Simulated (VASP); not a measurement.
Level of theory: PBE GGA, VASP's PBE PAW potentials (set 64) (plane waves; VASP).

The input files of a VASP run:

**INCAR**
```
ALGO  =  Exact
LREAL  =  .FALSE.
LWAVE  =  .TRUE.
PREC  =  Normal
ENCUT  =  500   # plane-wave cut-off (eV)
SYSTEM  =  C
NELM  =  1   # most electronic steps
LASPH  =  .TRUE.
LOPTICS  =  .TRUE.
GGA  =  PE   # PBE
EDIFF  =  1E-8   # SCF stop (eV)
SIGMA  =  0.01   # width (eV)
ISMEAR  =  0   # Gaussian
NBANDS  =  291
LCHARG  =  .FALSE.
```

POSCAR:
```
C
1.0
  0.0000000000   1.7593960000   1.7593960000
  1.7593960000   0.0000000000   1.7593960000
  1.7593960000   1.7593960000   0.0000000000
C
2
Direct
  0.0000000000   0.0000000000   0.0000000000
  0.2500000000   0.2500000000   0.2500000000
```

File KPOINTS:
```
Automatic mesh
0
Gamma
6 6 6
0 0 0
```

POTCAR, in this order: C_GW_new (PBE.64 set). Program: vasp_std. Read from the step before: WAVECAR.

The resulting files:

OSZICAR:
```
       N       E                     dE             d eps       ncg     rms          rms(c)
DIA:   1    -0.181511523788E+02   -0.18151E+02    0.00000E+00     0   0.000E+00
   1 F= -.18151152E+02 E0= -.18151152E+02  d E =0.000000E+00
 imaginary and real dielectric function
```

File OUTCAR:
```


 plasma frequency squared (from intraband transitions) (eV^2)
  --------------------------------------------------------------------------------------
       0.000       0.000       0.000
       0.000       0.000       0.000
       0.000       0.000       0.000

 plasma frequency squared (from interband transitions, int dw w eps(2)(w)) (eV^2)
  --------------------------------------------------------------------------------------
    1051.463       0.000       0.000      -0.000       0.000      -0.000
       0.000       0.000    1051.463       0.000       0.000      -0.000
       0.000       0.000       0.000       0.000    1051.463       0.000
```
(Selected blocks of OUTCAR.)

File OUTCAR:
```
 val. band max:       13.4070518653   @ k =   0.0000   0.0000   0.0000

 cond. band min:      17.6568878061   @ k =   0.3333   0.3333   0.0000



 k-point     1 :       0.0000    0.0000    0.0000
  band No.  band energies     occupation
      1      -8.6184      2.00000
      2      13.4069      2.00000
      3      13.4071      2.00000
      4      13.4071      2.00000
      5      19.1227      0.00000
      6      19.1229      0.00000
      7      19.1229      0.00000
      8      27.7076      0.00000
      9      33.2437      0.00000
     10      40.3786      0.00000
     11      40.3786      0.00000
     12      41.4233      0.00000
     13      41.4233      0.00000
     14      41.4233      0.00000
     15      49.0002      0.00000
     16      61.9928      0.00000
     17      61.9932      0.00000
     18      61.9932      0.00000
     19      82.0711      0.00000
     20      82.0711      0.00000
     21      82.0711      0.00000
     22      86.5623      0.00000
     23      86.5623      0.00000
     24      89.5655      0.00000
     25      89.5655      0.00000
     26      89.5657      0.00000
     27      94.7127      0.00000
     28      94.7130      0.00000
     29      94.7130      0.00000
     30     103.1215      0.00000
     31     114.2989      0.00000
     32     114.2989      0.00000
     33     114.2989      0.00000
     34     120.1944      0.00000
     35     120.1944      0.00000
     36     120.3223      0.00000
     37     120.3224      0.00000
     38     120.3224      0.00000
     39     120.5009      0.00000
     40     120.5009      0.00000
     41     125.3074      0.00000
     42     125.3075      0.00000
     43     125.3075      0.00000
     44     126.4861      0.00000
     45     126.4861      0.00000
     46     126.4863      0.00000
     47     127.7631      0.00000
     48     127.7631      0.00000
     49     127.7632      0.00000
     50     129.5825      0.00000
     51     135.9282      0.00000
     52     137.0540      0.00000
...
```

This step diagonalises the Hamiltonian once, starting from the orbitals in the WAVECAR, to get the many empty bands. It doesn't iterate to self-consistency itself, so its total energy is only as good as the orbitals that it reads.

The compound is C in the diamond structure. This cell is one point of a volume scan, at 0.96 of the reference volume. The k-mesh is coarse (spacing up to 0.52 per Å, 2π included), so the numbers may not be converged in it.
